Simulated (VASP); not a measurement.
VASP runs on MnSb (NiAs type) share one base input (PBE GGA, plane waves, VASP's PBE PAW potentials (set 64)) and change the settings named in each case.

**KPOINTS**
```
Automatic mesh
0
Gamma
8 8 5
0 0 0
```

INCAR:
```
# general
SYSTEM  = MnSb
PREC    = Accurate
ENCUT   = 400
LREAL   = F
LASPH   = T

# electronic loop
EDIFF   = 1E-6
NELM    = 100
ALGO    = Normal
LMAXMIX = 4

# smearing
ISMEAR  = 1
SIGMA   = 0.1

# functional
GGA     = PE

# spin
ISPIN   = 2
MAGMOM  = 2*3.6 2*0.0

# ions
ISIF    = 2

# output
LWAVE   = F
LCHARG  = F
LORBIT  = 10
```

File POSCAR:
```
MnSb
1
    2.1063000000    -3.6482190000     0.0000000000
    2.1063000000     3.6482190000     0.0000000000
    0.0000000000     0.0000000000     5.9058000000
Mn Sb
2 2
Direct
  0.0000000000   0.0000000000   0.5000000000
  0.0000000000   0.0000000000   0.0000000000
  0.3333330000   0.6666670000   0.2500000000
  0.6666670000   0.3333330000   0.7500000000
```

POTCAR, in this order: Mn_pv Sb (PBE.64 set). Program: vasp_std.

The input is changed, and against the base run the energy per atom (σ→0) falls by 0.001 eV/atom; the pressure rises by 0.34 GPa; the cell moment stays essentially unchanged. Name the change that produced these shifts.
A. ENCUT = 150
B. ENCUT = 700
C. ENCUT = 350

B, ENCUT = 700

The moments were started parallel, and other spin orders were not tried in this run.

The compound is MnSb in the NiAs type structure. The cell was not relaxed at this level.
